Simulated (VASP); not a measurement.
These are PBE GGA, VASP's PBE PAW potentials (set 64) (plane waves; VASP) values and carry that method's errors.

A VASP calculation is set up with these files.

**INCAR**
```
ALGO  =  Normal
EDIFF  =  1E-8
EDIFFG  =  -0.001
ENCUT  =  400
GGA  =  PE
IBRION  =  1
ISIF  =  2
ISMEAR  =  0
LASPH  =  T
LCHARG  =  F
LMAXMIX  =  4
LREAL  =  F
LWAVE  =  F
NELM  =  100
NSW  =  30
PREC  =  Accurate
SIGMA  =  0.05
SYSTEM  =  InP
```

**KPOINTS**
```
Regular mesh
0
gamma
  7 7 7
0 0 0
```

POSCAR:
```
InP
1
    0.0000000000     2.9779739866     2.9779739866
    2.9779739866     0.0000000000     2.9779739866
    2.9779739866     2.9779739866     0.0000000000
In P
1 1
Direct
  0.0000000000   0.0000000000   0.0000000000
  0.2500000000   0.2500000000   0.2500000000
```

POTCAR, in this order: In_d P (PBE.64 set). Program: vasp_std.

Q: What will the output report for the number of irreducible k-points (NKPTS), largest plane-wave count, number of space-group operations, FFT grid (NGX, NGY, NGZ)?

A: 
```json
{
  "number of irreducible k-points (NKPTS)": "20",
  "largest_plane_wave_count": "975",
  "number_of_space_group_operations": "24",
  "FFT grid (NGX, NGY, NGZ)": "28 × 28 × 28"
}
```

The compound is InP in the zinc blende structure. It was relaxed first. The start is the result of an earlier pass.
